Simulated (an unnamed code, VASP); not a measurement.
# CoO (zincblende prototype): VASP beside the unnamed code

One calculation is typed for both programs; each brings its own data sets. How far apart do they land? The cell is invented: As first built, before any earlier steps moved the atoms or strained the cell (in the runner's words): zincblende prototype, lattice guessed from radii. It may not be a known or stable phase. The cell is taken from a series of runs on this material, whose earlier steps may have relaxed, scaled, displaced or heated it; both programs get it as it stands.

Calculated with the unnamed code; plane waves, with VASP 6.6.1 beside it; LDA, DFT+U.

**1. The structure**

It takes space group F-43m (No. 216, cubic). The conventional cell has a = 4.570 Å, b = 4.570 Å, c = 4.570 Å, α = 90.00°, β = 90.00°, γ = 90.00°. Co has 4 O at 1.98 Å nearest. Nearest to O lie 4 Co at 1.98 Å. As first built, before any earlier steps moved the atoms or strained the cell (in the runner's words): zincblende prototype, lattice guessed from radii. Farther neighbours and most contacts between anions are not listed.

Coordinates:

```cif
data_structure
_symmetry_space_group_name_H-M 'P 1'
_symmetry_Int_Tables_number 1
_cell_length_a 3.2317
_cell_length_b 4.5703
_cell_length_c 5.5974
_cell_angle_alpha 114.095
_cell_angle_beta 106.779
_cell_angle_gamma 90.000
_cell_volume 71.60
loop_
_atom_site_label
_atom_site_type_symbol
_atom_site_fract_x
_atom_site_fract_y
_atom_site_fract_z
_atom_site_occupancy
Co1 Co 0.66667 0.66667 0.33333 1
Co2 Co 0.33333 0.33333 0.66667 1
Co3 Co 0.00000 0.00000 0.00000 1
O4 O 0.16667 0.41667 0.33333 1
O5 O 0.83333 0.08333 0.66667 1
O6 O 0.50000 0.75000 0.00000 1
```

**2. The unnamed code: single point, LDA, DFT+U**

The unnamed code runs on its default PAW (the set named soft_2) files.

A single point takes one fixed geometry, so differences don't come from the geometry; what else differs is listed under the comparison.

Contents of input.yaml:

```yaml
crystal:
  lattice:
    - [0.0, -2.285144763, -2.285144763]
    - [-4.570289526, 0.0, 0.0]
    - [2.285144763, 4.570289526, -2.285144763]
  atoms:
    - { symbol: Co, position: [0.666666667, 0.666666667, 0.333333333], spin: 3.0 }
    - { symbol: Co, position: [0.333333333, 0.333333333, 0.666666667], spin: 3.0 }
    - { symbol: Co, position: [0.0, 0.0, 0.0], spin: -3.0 }
    - { symbol: O, position: [0.166666667, 0.416666667, 0.333333333] }
    - { symbol: O, position: [0.833333333, 0.083333333, 0.666666667] }
    - { symbol: O, position: [0.5, 0.75, 0.0] }
magnetization:
  spin_polarized: true
kpoints:
  mp_grid: { grid: [9, 9, 9] }
hamiltonian:
  xc: lda
  hubbard:
    sites:
      - { species: Co, l: d, u_eff: 6.12 }
      - { site: 0, l: d, u_eff: 6.12, starting_ns: [{ spin: up, occupation_matrix: co1_major }, { spin: down, occupation_matrix: co1_minor }] }
      - { site: 1, l: d, u_eff: 6.12, starting_ns: [{ spin: up, occupation_matrix: co1_major }, { spin: down, occupation_matrix: co1_minor }] }
      - { site: 2, l: d, u_eff: 6.12, starting_ns: [{ spin: up, occupation_matrix: co1_minor }, { spin: down, occupation_matrix: co1_major }] }
    projectors: ortho-atomic
    occupation_matrices:
      co1_major:
        matrix:
          - [0.999, 0.0, 0.0, 0.0, 0.0]
          - [0.0, 0.995, 0.0, 0.0, 0.0]
          - [0.0, 0.0, 0.995, 0.0, 0.0]
          - [0.0, 0.0, 0.0, 0.999, 0.0]
          - [0.0, 0.0, 0.0, 0.0, 0.995]
      co1_minor:
        matrix:
          - [0.992, 0.0, 0.0, 0.0, 0.0]
          - [0.0, 0.105, 0.0, 0.0, 0.0]
          - [0.0, 0.0, 0.105, 0.0, 0.0]
          - [0.0, 0.0, 0.0, 0.992, 0.0]
          - [0.0, 0.0, 0.0, 0.0, 0.105]
scf:
  occupations: { method: fermi_dirac, width: 0.05 }
output:
  eigenvalues: true
```

Started as:

```bash
$ dft run input.yaml --threads 4 --pin off --max-ram 8192MiB --backend cpu --events-out ev --progress --plain --runs-dir out
```

Numbers of over 12 decimals in the logs are rounded to 6 here.

The program printed:

```text
Engine: dft, aarch64-unknown-linux-gnu
Pseudopotentials: kind: paw
Pseudopotential: Co, paw, valence charge 17, recommended cutoff 420 eV (normal), Co.paw
Pseudopotential: O, paw, valence charge 6, recommended cutoff 420 eV (normal), O.paw
Functional definition: SPW92
  exchange = slater_x
  correlation = pw_c
Crystal: 6 atoms, lattice volume = 71.597 Å³
Basis set: ecut = 420 eV, 1391 PW (Γ)
Bands: 47, of which v1, the nominal top of the filled ones, is band 35 counted from 1 (34 counted from 0)
Symmetry: 4 space group operations
Space group: Imm2 (ITA 44), of the structure as read, at distance tolerance 4.2e-5 Å
Magnetic group: BNS 44.229 (UNI 327), of the structure as read, at distance tolerance 4.2e-5 Å
k-points: 125 of 729 (time reversal used)
Non-local potential: Co, projectors of the file, l = 0: 3, l = 1: 2, l = 2: 3, l = 3: 1
Non-local potential: O, projectors of the file, l = 0: 2, l = 1: 2, l = 2: 1
PAW form: soft (Blöchl's): semilocal exchange-correlation on the pseudo side does not see the compensation charge
PAW frozen core: Co, regenerated for the run's functional, and the local potential with it (the file was generated under x = pbe(κ = 0.804, μ = 0.219515), c = pbe(β = 0.066725))
PAW frozen core: O, regenerated for the run's functional, and the local potential with it (the file was generated under x = pbe(κ = 0.804, μ = 0.219515), c = pbe(β = 0.066725))
PAW one-centre angular grid: Co, 590 points (default); XC on 64 Gauss nodes
PAW one-centre angular grid: O, 110 points (default); XC on 64 Gauss nodes
Initial density: superposition of atomic densities (chi_scale 0.1, normalization cell, long waves kept (reshape's long-wave potential 0.00 eV rms))
Starting moments: Σ|m| = 9 μB on 3 of 6 sites
Initial wavefunctions: pseudopotential atomic-orbital guess
Functional: x = slater, c = lda
SCF iter   1: F=—  HF=-16847.116887 eV  |F-HF|=—  |Δ(HF+E_count)|=         —  Δρ=1.14e-1 (↑9.79e-2 ↓1.14e-1)  dr2=1.91e1  dr2_m=1.30e0  M=3.000 μB ∫|m|=7.712 μB  β_m=0.30  ethr=3.10e-3  ⟨swp⟩=5.9  Hψ=40906  notcnv=0  defer=14
preconditioner: auto → Resta (q_TF=auto, 2.712 Å⁻¹)  ε∞=6.1  [insulator: Δε(μ)=0.664 eV  Ē_g=13.050 eV  σ=0.050 eV  W_gap=0.99  n_scr=28 (ndim 8)  ℏωp=29.4 eV  f_vac=0.000  D(μ)=0.00/eV (n_scr^D=0)  ε∞_Penn≈6.1]
spin=Collinear: Resta preconditioning applied to the charge; magnetization (m = ρ↑ − ρ↓) channel mixes plain (no charge-response kernel on spin).
SCF iter   2: F=—  HF=-16844.234737 eV  |F-HF|=—  |Δ(HF+E_count)|=    2.88e0  Δρ=5.11e-2 (↑4.06e-2 ↓5.11e-2)  dr2=1.67e0  dr2_m=5.96e-1  M=3.000 μB ∫|m|=8.380 μB  β_m=1.00  ethr=3.10e-3  ⟨swp⟩=3.0  Hψ=26289  notcnv=0  defer=1150
SCF iter   3: F=—  HF=-16844.242752 eV  |F-HF|=—  |Δ(HF+E_count)|=   8.02e-3  Δρ=2.50e-2 (↑2.50e-2 ↓2.43e-2)  dr2=7.91e-1  dr2_m=2.70e-3  M=3.000 μB ∫|m|=8.403 μB  β_m=1.00  ethr=2.42e-3  ⟨swp⟩=2.0  Hψ=15442  notcnv=0  defer=1447
SCF iter   4: F=—  HF=-16844.175004 eV  |F-HF|=—  |Δ(HF+E_count)|=   6.77e-2  Δρ=8.31e-3 (↑8.31e-3 ↓7.77e-3)  dr2=7.98e-2  dr2_m=9.07e-4  M=3.000 μB ∫|m|=8.412 μB  β_m=0.30  ethr=1.15e-3  ⟨swp⟩=2.3  Hψ=16974  notcnv=0  defer=1447
Mixer restart at iter 4: flushing history
spin-set hold released at iteration 4 (site moments contracting): the magnetisation degrees of freedom join the quasi-Newton model from the next iteration; the mixer history was flushed
SCF iter   5: F=—  HF=-16844.264024 eV  |F-HF|=—  |Δ(HF+E_count)|=   8.90e-2  Δρ=5.72e-3 (↑5.72e-3 ↓5.49e-3)  dr2=4.39e-2  dr2_m=6.10e-4  M=3.000 μB ∫|m|=8.420 μB  β_m=0.65  ethr=1.16e-4  ⟨swp⟩=2.0  Hψ=14041  notcnv=0  defer=1422
SCF iter   6: F=—  HF=-16844.358922 eV  |F-HF|=—  |Δ(HF+E_count)|=   9.49e-2  Δρ=2.35e-3 (↑2.35e-3 ↓1.78e-3)  dr2=6.54e-3  dr2_m=2.40e-4  M=3.000 μB ∫|m|=8.421 μB  β_m=0.61  ethr=6.37e-5  ⟨swp⟩=2.0  Hψ=20406  notcnv=0  defer=1422
SCF iter   7: F=—  HF=-16844.358137 eV  |F-HF|=—  |Δ(HF+E_count)|=   7.85e-4  Δρ=8.74e-4 (↑7.32e-4 ↓8.74e-4)  dr2=1.42e-3  dr2_m=4.30e-5  M=3.000 μB ∫|m|=8.429 μB  β_m=0.71  ethr=9.48e-6  ⟨swp⟩=2.1  Hψ=17380  notcnv=0  defer=1404
SCF iter   8: F=—  HF=-16844.358523 eV  |F-HF|=—  |Δ(HF+E_count)|=   3.86e-4  Δρ=5.79e-4 (↑4.92e-4 ↓5.79e-4)  dr2=4.65e-4  dr2_m=1.62e-5  M=3.000 μB ∫|m|=8.425 μB  β_m=0.73  ethr=2.06e-6  ⟨swp⟩=2.0  Hψ=19397  notcnv=0  defer=1402
SCF iter   9: F=—  HF=-16844.358758 eV  |F-HF|=—  |Δ(HF+E_count)|=   2.35e-4  Δρ=2.89e-4 (↑1.13e-4 ↓2.89e-4)  dr2=3.42e-5  dr2_m=1.18e-5  M=3.000 μB ∫|m|=8.425 μB  β_m=0.87  ethr=6.74e-7  ⟨swp⟩=2.1  Hψ=17280  notcnv=0  defer=1402
SCF iter  10: F=—  HF=-16844.359174 eV  |F-HF|=—  |Δ(HF+E_count)|=   4.16e-4  Δρ=2.37e-4 (↑1.03e-4 ↓2.37e-4)  dr2=2.16e-5  dr2_m=7.94e-6  M=3.000 μB ∫|m|=8.425 μB  β_m=0.93  ethr=4.95e-8  ⟨swp⟩=2.4  Hψ=18941  notcnv=0  defer=1402
SCF iter  11: F=—  HF=-16844.359387 eV  |F-HF|=—  |Δ(HF+E_count)|=   2.13e-4  Δρ=2.24e-4 (↑1.14e-4 ↓2.24e-4)  dr2=2.73e-5  dr2_m=5.86e-6  M=3.000 μB ∫|m|=8.425 μB  β_m=0.54  ethr=3.13e-8  ⟨swp⟩=2.0  Hψ=18868  notcnv=0  defer=1402
SCF iter  12: F=—  HF=-16844.359682 eV  |F-HF|=—  |Δ(HF+E_count)|=   2.95e-4  Δρ=1.59e-4 (↑4.85e-5 ↓1.59e-4)  dr2=9.85e-6  dr2_m=3.31e-6  M=3.000 μB ∫|m|=8.425 μB  β_m=0.60  ethr=3.13e-8  ⟨swp⟩=2.2  Hψ=19033  notcnv=0  defer=1402
SCF iter  13: F=—  HF=-16844.359987 eV  |F-HF|=—  |Δ(HF+E_count)|=   3.04e-4  Δρ=7.92e-5 (↑4.91e-5 ↓7.92e-5)  dr2=3.20e-6  dr2_m=8.95e-7  M=3.000 μB ∫|m|=8.424 μB  β_m=0.97  ethr=1.43e-8  ⟨swp⟩=2.5  Hψ=20174  notcnv=0  defer=1402
SCF iter  14: F=—  HF=-16844.360062 eV  |F-HF|=—  |Δ(HF+E_count)|=   7.50e-5  Δρ=9.08e-5 (↑7.48e-5 ↓9.08e-5)  dr2=1.16e-5  dr2_m=4.45e-7  M=3.000 μB ∫|m|=8.423 μB  β_m=0.95  ethr=4.64e-9  ⟨swp⟩=2.5  Hψ=20538  notcnv=0  defer=1402
SCF iter  15: F=—  HF=-16844.360063 eV  |F-HF|=—  |Δ(HF+E_count)|=   1.14e-6  Δρ=3.65e-5 (↑3.59e-5 ↓3.65e-5)  dr2=1.28e-6  dr2_m=2.18e-7  M=3.000 μB ∫|m|=8.423 μB  β_m=0.98  ethr=4.64e-9  ⟨swp⟩=2.0  Hψ=18905  notcnv=0  defer=1402
SCF iter  16: F=—  HF=-16844.360065 eV  |F-HF|=—  |Δ(HF+E_count)|=   2.09e-6  Δρ=2.86e-5 (↑2.72e-5 ↓2.86e-5)  dr2=1.12e-6  dr2_m=9.45e-8  M=3.000 μB ∫|m|=8.423 μB  β_m=0.99  ethr=1.86e-9  ⟨swp⟩=2.1  Hψ=18596  notcnv=0  defer=1402
SCF iter  17: F=—  HF=-16844.360067 eV  |F-HF|=—  |Δ(HF+E_count)|=   1.38e-6  Δρ=3.38e-5 (↑3.27e-5 ↓3.38e-5)  dr2=1.60e-6  dr2_m=3.41e-8  M=3.000 μB ∫|m|=8.423 μB  β_m=0.80  ethr=1.63e-9  ⟨swp⟩=2.0  Hψ=18723  notcnv=0  defer=1402
SCF iter  18: F=-16844.360066 eV  HF=-16844.360066 eV  |F-HF|=1.88e-8  |Δ(HF+E_count)|=   1.67e-7  Δρ=5.72e-6 (↑4.76e-6 ↓5.72e-6)  dr2=3.86e-8  dr2_m=5.48e-9  M=3.000 μB ∫|m|=8.423 μB  ethr=1.45e-10  ⟨swp⟩=7.5  Hψ=46414  notcnv=0
SCF 1 converged in 18 iterations: F = -16844.360066 eV  dr2 = 3.86e-8
  greatest PAW one-centre occupation: 1.004 electrons in one spin orbital (limit 2), on the Co atom at site 1 (counted from 0), in its partial waves of l = 1
SCF converged after 18 iterations
Magnetization: 3.0000 μB (36.0000 up, 33.0000 down)
Absolute magnetization: 8.4181 μB (∫|ρ↑−ρ↓|, with the PAW one-centre terms)
Spin contamination: 2.9127 ħ² per cell (⟨S²⟩ above its minimum at these occupations)
Per-site moments (μB) at R_I (Å): [(2.469242, 0.816335), (2.469242, 0.816335), (-2.433315, 0.816335), (0.080594, 0.816335), (0.080594, 0.816335), (0.00384341, 0.816335)]
Free energy (F): -16844.360066 eV
Harris-Foulkes:  -16844.360066 eV  (|F-HF|=1.88e-8)
Internal energy: -16844.360066 eV  (E = F + TS)
E sigma→0 (E₀):  -16844.360066 eV
Entropy (-TS):   -0.000000 eV (-0.000 meV/atom)
Fermi energy:    9.700304 eV
--- Per-component energies (eV) ---
  E_band       = -1223.993598
  E_kinetic    = 1848.143522
  E_local      = -11804.154168  (includes V_loc(G=0)·N_el)
  E_nonlocal   = 1556.489381
  E_hartree    = 4845.624506
  E_xc         = -675.767845
  E_vxc        = -874.506728  (∫ρ·V_xc dr)
  E_hubbard    = 3.134833  (on-site DFT+U / exact-exchange correction)
  E_vhub       = -60.735910  (the Hubbard potential's part of the band-sum identity)
  E_paw        = -4804.014021  (= ΣΔE_a)
  E_vpaw       = -1580.503708  (= ΣTr[D̂ρ^β])
  E_aug_tail   = 0.008072  (compensation charges beyond the density's cutoff)
  E_ewald      = -7815.369862
  E_core_change = 1.545516  (= ΣΔE_core)
  E_smearing   = -0.000000  (= −TS)
  E_closure    = -0.000000  (closes the sum)
  Σ components = -16844.360066   (vs F -16844.360066, Δ=0.00e0)
--- Specified on-site occupations, and those of the state reported ---
  electrons in the specified blocks: 21.8460 specified, 21.8972 found
  site 1 (l=d) ↓: largest change of an orbital's occupation 0.0482; electrons 2.2990 specified, 2.3202 found; spectral distance 0.0116
  site 0 (l=d) ↓: largest change of an orbital's occupation 0.0482; electrons 2.2990 specified, 2.3202 found; spectral distance 0.0116
  site 2 (l=d) ↑: largest change of an orbital's occupation 0.0178; electrons 2.2990 specified, 2.3416 found; spectral distance 0.0223
  site 2 (l=d) ↓: largest change of an orbital's occupation 0.0053; electrons 4.9830 specified, 4.9661 found; spectral distance 0.0081
  site 0 (l=d) ↑: largest change of an orbital's occupation 0.0027; electrons 4.9830 specified, 4.9746 found; spectral distance 0.0040
  site 1 (l=d) ↑: largest change of an orbital's occupation 0.0027; electrons 4.9830 specified, 4.9746 found; spectral distance 0.0040
--- Band table (eV; the first three rows and the last of 250) ---
  k-point 0 ↑: bands = [... 31 lower, 7.6096, 8.1418, 8.2579, 8.3438, 8.7764, 10.1672, 12.7004, 12.9476, ... 8 higher]
  k-point 1 ↑: bands = [... 31 lower, 7.5912, 8.0725, 8.2129, 8.2527, 8.8440, 10.4017, 12.6654, 12.9469, ... 8 higher]
  k-point 2 ↑: bands = [... 31 lower, 7.5324, 7.9411, 7.9617, 8.2384, 8.9747, 10.9608, 12.5749, 12.9509, ... 8 higher]
  k-point 124 ↓: bands = [... 31 lower, 8.0431, 8.2259, 11.8548, 11.8940, 12.5358, 12.8884, 13.1154, 13.1298, ... 8 higher]
Occupation matrices written to <dir>
```

Run time: 34 s. Hardware: 4 threads of Arm Neoverse V2, shared host; peak memory 0.9 GiB.

[end of part 1 of 2]

[Lines on the potential files, build, host, timing and source positions are cut from VASP's logs without a mark.]

[Logs are printed without paths, hosts, clocks, repeated set-up lines and the standing remarks that a program may print on its own settings, such as how far it seeks lower states.]

[Hosts, paths, dates, database ids (printed as entryN), source tags and the programs' standing remarks are cut or masked in the printed files.]

[VASP runs that did not converge can be left out without a line of their own.]
